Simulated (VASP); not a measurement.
Data:

```xyz
1
Lattice="-1.4940 1.4940 1.4940 1.4940 -1.4940 1.4940 1.4940 1.4940 -1.4940" Properties=species:S:1:pos:R:3 pbc="T T T"
V      0.0000     0.0000     0.0000
```

Computed with PBE GGA, VASP's PBE PAW potentials (set 64) (plane waves; VASP). Settings: 480 eV cut-off, 20×20×20 Γ-centred mesh, first-order Methfessel-Paxton smearing of 0.10 eV, potentials V_sv.

Stress in GPa, positive for a compressed cell; the cube axes lie along x, y and z, and the ions stay on their sites.

| strain | σxx | σyy | σzz |
|---|---|---|---|
| none | 1.55 | 1.55 | 1.55 |
| εxx = +0.5 %, εyy = +0.5 % | -0.55 | -0.55 | 0.18 |
| εxx = -0.5 %, εyy = -0.5 % | 3.74 | 3.74 | 2.99 |
| εxx = +1.0 %, εyy = +1.0 % | -2.56 | -2.56 | -1.14 |
| εxx = -1.0 %, εyy = -1.0 % | 6.03 | 6.03 | 4.51 |
| εxx = +1.5 %, εyy = +1.5 % | -4.47 | -4.47 | -2.41 |
| εxx = -1.5 %, εyy = -1.5 % | 8.40 | 8.40 | 6.11 |
| εxx = +2.0 %, εyy = +2.0 % | -6.27 | -6.27 | -3.66 |
| εxx = -2.0 %, εyy = -2.0 % | 10.86 | 10.86 | 7.81 |

**Question.** Fit C11 and C12 to these rows, and predict the stress for εxx = -3.0 %, εyy = -3.0 %.

**Answer.** Least squares on Δσ_i = −C11 ε_i − C12 (ε_j + ε_k) over all components shown gives C11 = 286 GPa and C12 = 143 GPa, and so σxx, σyy, σzz = 14.41, 14.41, 10.10 GPa. The run gave 16.08, 16.08, 11.46 GPa; the difference holds the non-linear terms and numerical noise.

Left out are shears, moved atoms, failed runs and, from the fit, strains over 2.5 %.

The compound is V in the bcc structure. The run is not spin-polarised, so no magnetic state was tried.
